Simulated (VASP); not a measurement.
Method: PW91 GGA, VASP's PBE PAW potentials (set 64) (plane waves; VASP).

Input for VASP

### INCAR
```
SYSTEM = EuO
PREC = Accurate
ENCUT = 520
EDIFF = 1E-6
NELM = 100
ALGO = Normal
LREAL = .FALSE.
LASPH = .TRUE.
ISMEAR = 0
SIGMA = 0.05
GGA = 91
LMAXMIX = 6
LWAVE = .FALSE.
LCHARG = .FALSE.
IBRION = 2
ISIF = 3
NSW = 60
EDIFFG = -0.01
```

File KPOINTS:
```
Regular mesh
0
G
 8 8 8
0 0 0
```

POSCAR:
```
EuO
1
   -0.0000000000     2.4878309783     2.4878309783
    2.4878309783    -0.0000000000     2.4878309783
    2.4878309783     2.4878309783     0.0000000000
Eu O
1 1
Direct
  0.0000000000   0.0000000000   0.0000000000
  0.5000000000   0.5000000000   0.5000000000
```

POTCAR, in this order: Eu_2 O (PBE.64 set). Program: vasp_std.

The run wrote:

File OUTCAR:
```
 ion  position               nearest neighbor table
   1  0.000  0.000  0.000-   2 2.49   2 2.49   2 2.49   2 2.49   2 2.49   2 2.49
   2  0.500  0.500  0.500-   1 2.49   1 2.49   1 2.49   1 2.49   1 2.49   1 2.49
  LATTYP: Found a face centered cubic cell.
 ALAT       =     4.9756619566
 Subroutine PRICEL returns:
 Original cell was already a primitive cell.
 Subroutine GETGRP returns: Found 48 space group operations
The static configuration has the point symmetry O_h .
The dynamic configuration has the point symmetry O_h .
 Subroutine INISYM returns: Found 48 space group operations
 Subroutine IBZKPT returns following result:
 Found     29 irreducible k-points:

 Following reciprocal coordinates:
            Coordinates               Weight
  0.000000  0.000000  0.000000      1.000000
  0.125000  0.000000  0.000000      8.000000
  0.250000  0.000000  0.000000      8.000000
  0.375000  0.000000  0.000000      8.000000
  0.500000  0.000000  0.000000      4.000000
  0.125000  0.125000  0.000000      6.000000
  0.250000  0.125000  0.000000     24.000000
  0.375000  0.125000  0.000000     24.000000
  0.500000  0.125000  0.000000     24.000000
 -0.375000  0.125000  0.000000     24.000000
 -0.250000  0.125000  0.000000     24.000000
 -0.125000  0.125000  0.000000     12.000000
  0.250000  0.250000  0.000000      6.000000
  0.375000  0.250000  0.000000     24.000000
  0.500000  0.250000  0.000000     24.000000
 -0.375000  0.250000  0.000000     24.000000
 -0.250000  0.250000  0.000000     12.000000
  0.375000  0.375000  0.000000      6.000000
  0.500000  0.375000  0.000000     24.000000
 -0.375000  0.375000  0.000000     12.000000
  0.500000  0.500000  0.000000      3.000000
  0.375000  0.250000  0.125000     24.000000
  0.500000  0.250000  0.125000     48.000000
 -0.375000  0.250000  0.125000     24.000000
  0.500000  0.375000  0.125000     24.000000
 -0.375000  0.375000  0.125000     48.000000
 -0.250000  0.375000  0.125000     24.000000
 -0.375000  0.500000  0.125000     12.000000
 -0.250000  0.500000  0.250000      6.000000
   k-points           NKPTS =     29   k-points in BZ     NKDIM =     29   number of bands    NBANDS=     11
   number of dos      NEDOS =    301   number of ions     NIONS =      2
   total plane-waves  NPLWV =  21952
   dimension x,y,z NGX =    28 NGY =   28 NGZ =   28
   dimension x,y,z NGXF=    56 NGYF=   56 NGZF=   56
   ions per type =               1   1
   PREC   = accura    normal or accurate (medium, high low for compatibility)
   ISTART =      0    job   : 0-new  1-cont  2-samecut
   ICHARG =      2    charge: 1-file 2-atom 10-const
   ISPIN  =      1    spin polarized calculation?
   LNONCOLLINEAR =      F non collinear calculations
   LSORBIT =      F    spin-orbit coupling
   INIWAV =      1    electr: 0-lowe 1-rand  2-diag
   ENCUT  =  520.0 eV  38.22 Ry    6.18 a.u.   6.54  6.54  6.54*2*pi/ulx,y,z
   NELM   =    100;   NELMIN=  2; NELMDL= -5     # of ELM steps
   EDIFF  = 0.1E-05   stopping-criterion for ELM
   LREAL  =      F    real-space projection
   NLSPLINE    = F    spline interpolate recip. space projectors
   LMAXMIX     =    6 max onsite mixed and CHGCAR
   VOSKOWN=      0    Vosko Wilk Nusair interpolation
   EDIFFG = -.1E-01   stopping-criterion for IOM
   NSW    =     60    number of steps for IOM
   NBLOCK =      1;   KBLOCK =     60    inner block; outer block
   IBRION =      2    ionic relax: 0-MD 1-quasi-New 2-CG
   NFREE  =      1    steps in history (QN), initial steepest desc. (CG)
   ISIF   =      3    stress and relaxation
   ISYM   =      2    0-nonsym 1-usesym 2-fastsym
   TEIN   =    0.0    initial temperature
   TEBEG  =    0.0;   TEEND  =   0.0 temperature during run
   SMASS  =  -3.00    Nose mass-parameter (am)
...
```

OSZICAR:
```
       N       E                     dE             d eps       ncg     rms          rms(c)
DAV:   1     0.100841689943E+03    0.10084E+03   -0.60501E+03   646   0.121E+03
DAV:   2    -0.537446183920E+01   -0.10622E+03   -0.10059E+03   984   0.332E+02
DAV:   3    -0.152634073888E+02   -0.98889E+01   -0.97540E+01  1019   0.105E+02
DAV:   4    -0.154178296536E+02   -0.15442E+00   -0.15422E+00  1021   0.114E+01
DAV:   5    -0.154194909718E+02   -0.16613E-02   -0.16604E-02   952   0.810E-01    0.164E+01
DAV:   6    -0.134784398416E+02    0.19411E+01   -0.13740E+01  1008   0.307E+01    0.167E+01
DAV:   7    -0.133792857965E+02    0.99154E-01   -0.57380E-01   975   0.722E+00    0.999E+00
DAV:   8    -0.133848650378E+02   -0.55792E-02   -0.84266E-02   981   0.388E+00    0.516E-01
DAV:   9    -0.133846073484E+02    0.25769E-03   -0.22075E-03   819   0.468E-01    0.145E-01
DAV:  10    -0.133848660551E+02   -0.25871E-03   -0.62091E-04   968   0.300E-01    0.911E-02
DAV:  11    -0.133848702816E+02   -0.42265E-05   -0.42391E-05   998   0.771E-02    0.342E-02
DAV:  12    -0.133848728876E+02   -0.26059E-05   -0.41575E-06   728   0.189E-02    0.132E-03
DAV:  13    -0.133848730184E+02   -0.13083E-06   -0.13605E-07   463   0.436E-03
   1 F= -.13384873E+02 E0= -.13384873E+02  d E =-.133849E+02
```

File OUTCAR:
```
------------------------ aborting loop because EDIFF is reached ----------------------------------------
  FORCE on cell =-STRESS in cart. coord.  units (eV):
  Direction    XX          YY          ZZ          XY          YZ          ZX
  --------------------------------------------------------------------------------------
  Total       -0.0032225     -0.0032225     -0.0032225     -0.0000000     -0.0000000      0.0000000
  in kB       -0.1676550     -0.1676550     -0.1676550     -0.0000000     -0.0000000      0.0000000
  external PRESSURE =      -0.1676550 kB  Pullay stress =       0.0000000 kB
  volume of cell :       30.80
      direct lattice vectors                 reciprocal lattice vectors
     0.000000000  2.487830978  2.487830978    -0.200978284  0.200978284  0.200978284
     2.487830978  0.000000000  2.487830978     0.200978284 -0.200978284  0.200978284
     2.487830978  2.487830978  0.000000000     0.200978284  0.200978284 -0.200978284
  FREE ENERGIE OF THE ION-ELECTRON SYSTEM (eV)
  ---------------------------------------------------
  free  energy   TOTEN  =       -13.3848730184 eV

  energy  without entropy=      -13.3848730184  energy(sigma->0) =      -13.38487302

 reached required accuracy - stopping structural energy minimisation
```
(Selected blocks of OUTCAR.)

The 4f electrons are frozen in the core of the lanthanide potential, so 4f levels, which can set the real gap, and their magnetism are missing.

The compound is EuO in the rock salt structure. It was relaxed first, which changed the volume by -9 %. The start is the result of an earlier pass.
